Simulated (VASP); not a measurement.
These are PBEsol GGA with spin-orbit coupling, VASP's PBE PAW potentials (set 64) (plane waves; VASP 6.6.1) values and carry that method's errors.

VASP ran on this input.

**POSCAR**
```
EuS
1
    0.0000000000     2.8885940518     2.8885940518
    2.8885940518     0.0000000000     2.8885940518
    2.8885940518     2.8885940518     0.0000000000
Eu S
1 1
Direct
  0.0000000000   0.0000000000   0.0000000000
  0.5000000000   0.5000000000   0.5000000000
```

KPOINTS_OPT:
```
k-points along high-symmetry lines
8
Line-mode
Reciprocal
  0.000000   0.000000   0.000000 ! GAMMA
  0.500000   0.000000   0.500000 ! X

  0.500000   0.000000   0.500000 ! X
  0.625000   0.250000   0.625000 ! U

  0.375000   0.375000   0.750000 ! K
  0.000000   0.000000   0.000000 ! GAMMA

  0.000000   0.000000   0.000000 ! GAMMA
  0.500000   0.500000   0.500000 ! L

  0.500000   0.500000   0.500000 ! L
  0.500000   0.250000   0.750000 ! W

  0.500000   0.250000   0.750000 ! W
  0.500000   0.000000   0.500000 ! X
```

**INCAR**
```
# general
SYSTEM    =EuS
PREC      =Accurate
ENCUT     =400
LREAL     =.FALSE.   # projection in real space or not
LASPH     =.TRUE.   # aspherical one-centre terms

# electronic loop
EDIFF     =1E-6   # SCF stop (eV)
NELM      =100   # most electronic steps
ALGO      =Normal   # blocked Davidson
LMAXMIX   =6   # l cut-off of mixed one-centre charges

# smearing
ISMEAR    =0   # Gaussian
SIGMA     =0.05

# functional
GGA       =PS   # PBEsol
GGA_COMPAT=.FALSE.

# spin
MAGMOM    =0 0 0 0 0 0
LSORBIT   =.TRUE.

# output
LWAVE     =.FALSE.
LCHARG    =.FALSE.
```

### KPOINTS
```
Automatic mesh
0
Gamma
7 7 7
0 0 0
```

POTCAR, in this order: Eu_2 S (PBE.64 set). Program: vasp_ncl.

The run wrote:

### OSZICAR
```
       N       E                     dE             d eps       ncg     rms          rms(c)
DAV:   1     0.943012652321E+02    0.94301E+02   -0.46795E+03   944   0.936E+02
DAV:   2    -0.156389104343E+01   -0.95865E+02   -0.92489E+02  1356   0.374E+02
DAV:   3    -0.114333474485E+02   -0.98695E+01   -0.95655E+01  1464   0.843E+01
DAV:   4    -0.117306836114E+02   -0.29734E+00   -0.29666E+00  1476   0.154E+01
DAV:   5    -0.117344950178E+02   -0.38114E-02   -0.38088E-02  1436   0.242E+00    0.161E+01
DAV:   6    -0.115003944651E+02    0.23410E+00   -0.68558E-01  1290   0.529E+00    0.108E+01
DAV:   7    -0.115099878045E+02   -0.95933E-02   -0.15102E-01  1458   0.282E+00    0.395E+00
DAV:   8    -0.115097685836E+02    0.21922E-03   -0.86789E-03  1200   0.832E-01    0.128E+00
DAV:   9    -0.115092004331E+02    0.56815E-03   -0.60934E-03  1396   0.575E-01    0.145E-01
DAV:  10    -0.115093167688E+02   -0.11634E-03   -0.52498E-04  1224   0.183E-01    0.725E-02
DAV:  11    -0.115093373650E+02   -0.20596E-04   -0.49935E-05  1432   0.876E-02    0.400E-02
DAV:  12    -0.115093353262E+02    0.20388E-05   -0.32492E-05  1364   0.368E-02    0.204E-02
DAV:  13    -0.115093350569E+02    0.26931E-06   -0.10790E-06   908   0.138E-02
   1 F= -.11509335E+02 E0= -.11509335E+02  d E =-.153712E-13  mag=     0.0000    -0.0000    -0.0000
       N       E                     dE             ncg
       N       E                     dE             ncg
       N       E                     dE             ncg
```

### OUTCAR
```
------------------------ aborting loop because EDIFF is reached ----------------------------------------
  FORCE on cell =-STRESS in cart. coord.  units (eV):
  Direction    XX          YY          ZZ          XY          YZ          ZX
  --------------------------------------------------------------------------------------
  Total        0.0023293      0.0023293      0.0023293      0.0000000      0.0000000     -0.0000000
  in kB        0.0774183      0.0774183      0.0774183      0.0000000      0.0000000     -0.0000000
  external PRESSURE =       0.0774183 kB  Pullay stress =       0.0000000 kB
  volume of cell :       48.20
      direct lattice vectors                 reciprocal lattice vectors
     0.000000000  2.888594052  2.888594052    -0.173094589  0.173094589  0.173094589
     2.888594052  0.000000000  2.888594052     0.173094589 -0.173094589  0.173094589
     2.888594052  2.888594052  0.000000000     0.173094589  0.173094589 -0.173094589
  FREE ENERGIE OF THE ION-ELECTRON SYSTEM (eV)
  ---------------------------------------------------
  free  energy   TOTEN  =       -11.5093350569 eV

  energy  without entropy=      -11.5093350569  energy(sigma->0) =      -11.50933506

 Ion:    1  E_soc:     -0.3512195

 Ion:    2  E_soc:     -0.0024641
```
(Selected blocks of OUTCAR.)

The 4f electrons are frozen in the core of the lanthanide potential, so 4f levels, which can set the real gap, and their magnetism are missing.

The compound is EuS in the rock salt structure. It was relaxed first, which changed the volume by -9 %.
